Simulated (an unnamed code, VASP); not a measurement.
**Cross-check of BeSnF6 between VASP and the unnamed code**

Aim: how closely do two programs agree when they are given the same cell, functional and k mesh? The cell is invented: As first built, before any earlier steps moved the atoms or strained the cell (in the runner's words): Be for Ca in the CaSnF6 structure of space group R-3. It may not be a known or stable phase. The two relaxations start from unlike cells of this crystal (the structure described is the unnamed code's start), so only their ends are compared.

Program: the unnamed code. Level of theory: plane waves, with VASP 6.6.1 beside it; LDA. Results are calculated unless marked as measured.

### Step 1. The structure

The structure is trigonal, space group R-3 (No. 148). Conventional cell: a = 5.269 Å, b = 5.269 Å, c = 13.313 Å, α = 90.00°, β = 90.00°, γ = 120.00°. Nearest to Be lie 6 F at 2.05 Å. Nearest to Sn lie 6 F at 1.79 Å. F has 1 Sn at 1.79 Å nearest. It derives from CaSnF6. As first built, before any earlier steps moved the atoms or strained the cell (in the runner's words): Be for Ca in the CaSnF6 structure of space group R-3. Farther neighbours and most contacts between anions are not listed.

### Step 2. The unnamed code: relaxation of cell and atoms, LDA

The unnamed code runs on its default PAW (the set named soft_2) files.

The relaxed volume is the usual yardstick between codes: in a stiff, nearly cubic crystal its relative difference is about their pressure difference at one cell divided by the bulk modulus.

Contents of input.yaml:

```yaml
crystal:
  lattice:
    - [2.6346603563, 1.521121866, 4.4376455434]
    - [-2.6346603563, 1.521121866, 4.4376455434]
    - [0.0, -3.0422437319, 4.4376455434]
  atoms:
    - { symbol: Be, position: [0.0, 0.0, 0.0] }
    - { symbol: Sn, position: [0.5, 0.5, 0.5] }
    - { symbol: F, position: [0.66130815, 0.26766958, 0.80462878] }
    - { symbol: F, position: [0.80462878, 0.66130815, 0.26766958] }
    - { symbol: F, position: [0.73233042, 0.19537122, 0.33869185] }
    - { symbol: F, position: [0.19537122, 0.33869185, 0.73233042] }
    - { symbol: F, position: [0.33869185, 0.73233042, 0.19537122] }
    - { symbol: F, position: [0.26766958, 0.80462878, 0.66130815] }
kpoints:
  mp_grid: { grid: [6, 6, 6] }
scf:
  occupations: { method: gaussian, width: 0.03 }
hamiltonian:
  xc: lda
output:
  forces: true
  stress: true
relax:
  f_tol: 0.02
  max_steps: 60
  cell: {}
```

Launch:

```bash
$ dft run input.yaml --threads 2 --pin off --max-ram 4096MiB --backend cpu --events-out ev --progress --plain --runs-dir out
```

Numbers of over 12 decimals in the logs are rounded to 6 here.

Output:

```text
Engine: dft, x86_64-unknown-linux-gnu
Pseudopotentials: kind: paw
Pseudopotential: Be, paw, valence charge 2, recommended cutoff 420 eV (normal), Be.paw
Pseudopotential: Sn, paw, valence charge 14, recommended cutoff 420 eV (normal), Sn.paw
Pseudopotential: F, paw, valence charge 7, recommended cutoff 420 eV (normal), F.paw
Functional definition: SPW92
  exchange = slater_x
  correlation = pw_c
Crystal: 8 atoms, lattice volume = 106.707 Å³
Basis set: ecut = 420 eV, 2103 PW (Γ)
Bands: 37, of which v1, the nominal top of the filled ones, is band 29 counted from 1 (28 counted from 0)
Symmetry: 6 space group operations
Space group: R-3 (ITA 148), of the structure as read, at distance tolerance 4.7e-5 Å
k-points: 40 of 216
Non-local potential: Be, projectors of the file, l = 0: 2, l = 1: 2, l = 2: 1
Non-local potential: Sn, projectors of the file, l = 0: 2, l = 1: 2, l = 2: 2, l = 3: 2
Non-local potential: F, projectors of the file, l = 0: 2, l = 1: 2, l = 2: 1
PAW form: soft (Blöchl's): semilocal exchange-correlation on the pseudo side does not see the compensation charge
PAW frozen core: Be, regenerated for the run's functional, and the local potential with it (the file was generated under x = pbe(κ = 0.804, μ = 0.219515), c = pbe(β = 0.066725))
PAW frozen core: Sn, regenerated for the run's functional, and the local potential with it (the file was generated under x = pbe(κ = 0.804, μ = 0.219515), c = pbe(β = 0.066725))
PAW frozen core: F, regenerated for the run's functional, and the local potential with it (the file was generated under x = pbe(κ = 0.804, μ = 0.219515), c = pbe(β = 0.066725))
PAW one-centre angular grid: Be, 110 points (default); XC on 64 Gauss nodes
PAW one-centre angular grid: Sn, 590 points (default); XC on 64 Gauss nodes
PAW one-centre angular grid: F, 110 points (default); XC on 64 Gauss nodes
Initial density: superposition of atomic densities (neutral atoms: chi_scale 0, normalization atom), corrected by the library's trained network
Initial wavefunctions: pseudopotential atomic-orbital guess
Functional: x = slater, c = lda
SCF iter   1: F=—  HF=-10730.387446 eV  |F-HF|=—  |Δ(HF+E_count)|=         —  Δρ=1.61e-2  dr2=1.88e-1  ethr=1.77e-3  ⟨swp⟩=6.7  Hψ=7221  notcnv=0  defer=4
preconditioner: auto → Resta (q_TF=auto, 2.465 Å⁻¹)  ε∞=3.0  [insulator: Δε(μ)=5.707 eV  Ē_g=19.394 eV  σ=0.030 eV  W_gap=1.00  n_scr=26 (ndim 8)  ℏωp=27.4 eV  f_vac=0.223  D(μ)=0.00/eV (n_scr^D=0)  ε∞_Penn≈3.0]
SCF iter   2: F=—  HF=-10730.323445 eV  |F-HF|=—  |Δ(HF+E_count)|=   6.40e-2  Δρ=3.70e-3  dr2=6.17e-3  ethr=3.24e-4  ⟨swp⟩=2.0  Hψ=2715  notcnv=0  defer=63
SCF iter   3: F=—  HF=-10730.321338 eV  |F-HF|=—  |Δ(HF+E_count)|=   2.11e-3  Δρ=1.56e-3  dr2=1.48e-3  ethr=1.06e-5  ⟨swp⟩=2.0  Hψ=2236  notcnv=0  defer=63
SCF iter   4: F=—  HF=-10730.320897 eV  |F-HF|=—  |Δ(HF+E_count)|=   4.41e-4  Δρ=2.36e-4  dr2=3.73e-5  ethr=2.55e-6  ⟨swp⟩=3.0  Hψ=2765  notcnv=0  defer=63
SCF iter   5: F=—  HF=-10730.320903 eV  |F-HF|=—  |Δ(HF+E_count)|=   6.37e-6  Δρ=4.59e-5  dr2=3.06e-6  ethr=6.43e-8  ⟨swp⟩=1.0  Hψ=1417  notcnv=0  defer=63
SCF iter   6: F=—  HF=-10730.320905 eV  |F-HF|=—  |Δ(HF+E_count)|=   1.80e-6  Δρ=1.70e-5  dr2=2.44e-7  ethr=5.27e-9  ⟨swp⟩=2.0  Hψ=1995  notcnv=0  defer=63
SCF iter   7: F=-10730.320905 eV  HF=-10730.320905 eV  |F-HF|=1.49e-8  |Δ(HF+E_count)|=   9.12e-8  Δρ=3.27e-6  dr2=1.16e-8  ethr=1.72e-10  ⟨swp⟩=4.9  Hψ=4975  notcnv=0
SCF 1 converged in 7 iterations: F = -10730.320905 eV  dr2 = 1.16e-8
  greatest PAW one-centre occupation: 1.001 electrons in one spin orbital (limit 2), on the Sn atom at site 1 (counted from 0), in its partial waves of l = 2
relax step   1: F+E_penalty+E_count = -10730.32090524 eV  Δ(F+E_penalty+E_count) = +0.000e0 eV  max|allowed force component| = 5.697e0 eV/Å  Δτ_max = 0.0000 Å  P = +18.249 GPa  Ω = 106.707 Å³  (7 SCF iters, dr2 threshold 1.00e-7 eV, accepted)
[...]
relax step  16: F+E_penalty+E_count = -10735.06105575 eV  Δ(F+E_penalty+E_count) = -3.714e-3 eV  max|allowed force component| = 6.412e-2 eV/Å  Δτ_max = 0.0059 Å  P = +0.573 GPa  Ω = 82.850 Å³  energy of the carried Pulay correction = +4.202e-3 eV  (5 SCF iters, dr2 threshold 1.88e-7 eV, rejected (line search))
[...]
relax step  17: F+E_penalty+E_count = -10735.05954562 eV  Δ(F+E_penalty+E_count) = -2.204e-3 eV  max|allowed force component| = 3.754e-3 eV/Å  Δτ_max = 0.0041 Å  P = -0.045 GPa  Ω = 83.147 Å³  energy of the carried Pulay correction = +1.888e-3 eV  (7 SCF iters, accepted)
[...]
relax step  18: F+E_penalty+E_count = -10735.06125175 eV  Δ(F+E_penalty+E_count) = -1.706e-3 eV  max|allowed force component| = 1.223e-3 eV/Å  Δτ_max = 0.0050 Å  P = +0.010 GPa  Ω = 82.941 Å³  energy of the carried Pulay correction = +3.499e-3 eV  (5 SCF iters, dr2 threshold 1.01e-8 eV, accepted)
[...]
relax step  19: F+E_penalty+E_count = -10735.05774318 eV  Δ(F+E_penalty+E_count) = +3.509e-3 eV  max|allowed force component| = 1.177e-3 eV/Å  Δτ_max = 0.0000 Å  P = -0.023 GPa  Ω = 82.941 Å³  stress off target by 4.81e-2 GPa  SCF on the basis re-selected at this cell (its energy is not comparable with the rows above)  (5 SCF iters)
basis re-selected at this cell: Δ(F+E_penalty+E_count) = +3.509e-3 eV, ΔP = -0.032 GPa vs the last step (what re-selecting the basis moved, of the pressure what is left beyond the Pulay correction that the steps carried, after the strain that the cell walked since its last selection, with what the two solves' SCF thresholds leave and, on support functions, any second-order correction that the steps lacked; it is no m [...]
SCF converged after 5 iterations
Free energy (F): -10735.057743 eV
Harris-Foulkes:  -10735.057743 eV  (|F-HF|=1.82e-12)
Internal energy: -10735.057743 eV  (E = F + TS)
E sigma→0 (E₀):  -10735.057743 eV
Fermi energy:    5.255357 eV
--- Per-component energies (eV) ---
  E_band       = -338.775780
  E_kinetic    = 1443.913240
  E_local      = -4312.977197  (includes V_loc(G=0)·N_el)
  E_nonlocal   = 435.266394
  E_hartree    = 1798.250728
  E_xc         = -860.985061
  E_vxc        = -719.314662  (∫ρ·V_xc dr)
  E_paw        = -5190.462917  (= ΣΔE_a)
  E_vpaw       = -782.176930  (= ΣTr[D̂ρ^β])
  E_aug_tail   = 0.011976  (compensation charges beyond the density's cutoff)
  E_ewald      = -4049.209603
  E_core_change = 1.134696  (= ΣΔE_core)
  E_smearing   = -0.000000  (= −TS)
  E_closure    = 0.000000  (closes the sum)
  Σ components = -10735.057743   (vs F -10735.057743, Δ=0.00e0)
--- Forces (eV/Å), atoms counted from 1 ---
  atom   1  Be    -0.00000000     0.00000000     0.00000000
  atom   2  Sn    -0.00000000     0.00000000     0.00000000
  atom   3  F     -0.00040554     0.00011710    -0.00117738
  atom   4  F      0.00010136    -0.00040976    -0.00117738
  atom   5  F     -0.00030418    -0.00029266     0.00117738
  atom   6  F     -0.00010136     0.00040976     0.00117738
  atom   7  F      0.00040554    -0.00011710     0.00117738
  atom   8  F      0.00030418     0.00029266    -0.00117738
  max |Σ_I F_I| component: 2.28e-18 eV/Å
--- Stress (GPa, compression-positive) ---
       -0.048082       0.000000      -0.000000
       -0.000000      -0.048082       0.000000
       -0.000000       0.000000       0.027643
  P = ⅓ Tr σ = -0.0228 GPa (-0.228 kbar)
--- Relaxed structure (16 steps of the walk, 15 accepted, 3 SCFs on fresh bases) ---
  F+E_penalty+E_count = -10735.05774318 eV   max|allowed force component| = 1.177e-3 eV/Å   (the final SCF, on the basis selected at the relaxed cell)
  cell:  # Å, volume = 82.9407 Å³
    - [2.373860, 1.370549, 4.248805]
    - [-2.373860, 1.370549, 4.248805]
    - [-1.614906473817479e-18, -2.741098, 4.248805]
  atoms:
    - { symbol: Be, position: [3.1881972910204105e-19, -3.704678424631648e-19, 4.1965396383515014e-19] }
    - { symbol: Sn, position: [0.500000, 0.500000, 0.500000] }
    - { symbol: F, position: [0.636002, 0.229114, 0.901262] }
    - { symbol: F, position: [0.901262, 0.636002, 0.229114] }
    - { symbol: F, position: [0.770886, 0.098738, 0.363998] }
    - { symbol: F, position: [0.098738, 0.363998, 0.770886] }
    - { symbol: F, position: [0.363998, 0.770886, 0.098738] }
    - { symbol: F, position: [0.229114, 0.901262, 0.636002] }
```

Run time: 33 s. Hardware: 2 threads of Intel Xeon Platinum 8581C at 2.30GHz (Emerald Rapids), shared host; peak memory 0.52 GiB.

In the SCF lines HF is the Harris–Foulkes energy and dr2 the Hartree energy of the density residual, in eV; the loop may stop once dr2 is under the threshold and the program's other checks hold. Hψ counts applications of the Hamiltonian.

(Continued in part 2 of 2.)

[Lines on the potential files, build, host, timing and source positions are cut from VASP's logs without a mark.]

[Logs are printed without paths, hosts, clocks, repeated set-up lines and the standing remarks that a program may print on its own settings, such as how far it seeks lower states.]

[Hosts, paths, dates, database ids (printed as entryN), source tags and the programs' standing remarks are cut or masked in the printed files.]

[VASP runs that did not converge can be left out without a line of their own.]
